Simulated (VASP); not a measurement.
Level of theory: PBE GGA, VASP's PBE PAW potentials (set 64) (plane waves; VASP).

The input files of a VASP run:

### KPOINTS
```
Automatic mesh
0
Gamma
  1 1 1
0 0 0
```

File POSCAR:
```
C62Si
1
    7.1465551589     0.0000000000     0.0000000000
    0.0000000000     7.1465551589     0.0000000000
    0.0000000000     0.0000000000     7.1465551589
C Si
62 1
Direct
  0.4984755144   0.0001178026   0.0007836907
  0.6208776133   0.1298425016   0.1305297858
  0.7470900524   0.2524724608   0.0042425241
  0.8697276824   0.3787127765   0.1305149598
  0.7470819665   0.0035478608   0.2531624322
  0.8697129385   0.1298636303   0.3793542649
  0.9986497314   0.0009316208   0.0016111755
  0.1213230170   0.1263061604   0.1269860641
  0.2466204945   0.2489361028   0.9993330987
  0.3692538484   0.3747246034   0.1229129940
  0.4994385918   0.5001148604   0.9998852159
  0.6248272577   0.6303293800   0.1229160477
  0.7506145622   0.7529657648   0.9993135721
  0.8732794518   0.8782722555   0.1269878300
  0.2466312508   0.9986418828   0.2496424900
  0.3692629601   0.1222741096   0.3753904827
  0.4844405550   0.2484555303   0.2490741481
  0.7511627604   0.5151555649   0.2490579426
  0.8773367605   0.6303294415   0.3753940437
  0.4994524378   0.9992154166   0.5007976340
  0.6248691847   0.1222675273   0.6309717401
  0.7511625760   0.2484097638   0.5158070290
  0.8773011145   0.3747376215   0.6310127691
  0.7506265823   0.9986516930   0.7536064178
  0.8732514973   0.1263007221   0.8789489923
  0.9994523410   0.5010913898   0.0007969680
  0.1225769274   0.6267182515   0.1233935427
  0.2502013632   0.7493949147   0.9980587384
  0.3728825485   0.8769995055   0.1234042088
  0.9960090919   0.2524795480   0.2531523285
  0.1230958390   0.3755687146   0.3762434562
  0.2461470895   0.5009277828   0.2459973559
  0.3723838187   0.6271524396   0.3611233874
  0.4986558290   0.7534095005   0.2459927622
  0.6240149155   0.8764822633   0.3762271497
  0.9994513754   0.0001213619   0.5017372377
  0.1225673543   0.1227211891   0.6273646030
  0.2461655956   0.2453411834   0.5015887117
  0.3723799812   0.3604479724   0.6278979708
  0.6391144632   0.6271873956   0.6278981642
  0.7542485198   0.7534150768   0.5015890203
  0.8768591189   0.8770075742   0.6273698573
  0.2501785383   0.9973789173   0.7500400889
  0.3728579839   0.1227120478   0.8776812480
  0.4986364933   0.2453085995   0.7540989467
  0.6240167827   0.3755614112   0.8771455397
  0.7542485805   0.5009237849   0.7541075678
  0.8768495011   0.6267156605   0.8776807650
  0.0009363708   0.7529578632   0.2496147056
  0.1241020192   0.8754708267   0.3752617834
  0.0003516639   0.5001167902   0.5008145550
  0.1274923153   0.6231260130   0.6238334679
  0.2538177081   0.7457276838   0.4976066094
  0.3764389017   0.8720580395   0.6238320820
  0.0009024417   0.2489291666   0.7536258596
  0.1240633809   0.3745669494   0.8761644386
  0.2537944656   0.4968815679   0.7464443922
  0.3764232397   0.6231374138   0.8727375938
  0.5026549048   0.7457444459   0.7464315566
  0.6249827840   0.8755003185   0.8761194342
  0.0021879316   0.7493897078   0.7500505573
  0.1247876506   0.8747967694   0.8754442173
  0.5617427687   0.4378759052   0.4384867838
```

**INCAR**
```
LASPH  =  .TRUE.   # aspherical one-centre terms
NELM  =  100   # most electronic steps
LREAL  =  Auto   # projection in real space or not
LHYPERFINE  =  .TRUE.
ISYM  =  0
LORBIT  =  11
LCHARG  =  .FALSE.
NUPDOWN  =  2
SIGMA  =  0.05   # width (eV)
LWAVE  =  .TRUE.
EDIFF  =  1E-6   # SCF stop (eV)
NELMIN  =  4
ALGO  =  Fast
ISPIN  =  2   # spin-polarised
ENCUT  =  400   # plane-wave cut-off (eV)
ISMEAR  =  0   # Gaussian
SYSTEM  =  C62Si
GGA  =  PE
MAGMOM  =  63*0.0317
PREC  =  Normal
```

POTCAR, in this order: C Si (PBE.64 set). Program: vasp_gam. Read from the step before: WAVECAR.

At this cut-off the stress carries a Pulay error, which pulls relaxed volumes low.  The supercell is sampled at Γ alone, which is coarse: total energies, pressure and levels can be off, energies of defects by several tenths of an eV.

**Question.** What does the run give for the energy per atom (σ→0) and pressure?

**Answer.** 
```yaml
energy per atom (σ→0): -8.876 eV/atom
pressure: 1.45 GPa
```

File OSZICAR:
```
       N       E                     dE             d eps       ncg     rms          rms(c)
DAV:   1    -0.559201496490E+03   -0.55920E+03   -0.79121E-06   736   0.668E-03    0.183E-03
RMM:   2    -0.559201496414E+03    0.75352E-07   -0.84985E-07   395   0.232E-03    0.100E-03
RMM:   3    -0.559201496417E+03   -0.26739E-08   -0.26629E-07   440   0.115E-03    0.476E-04
RMM:   4    -0.559201496417E+03    0.51296E-09   -0.41467E-08   239   0.552E-04
   1 F= -.55920150E+03 E0= -.55920150E+03  d E =-.641663E-12  mag=     2.0000
```

The cell is a supercell with a defect, built from C (diamond): Si_C-vac_C.
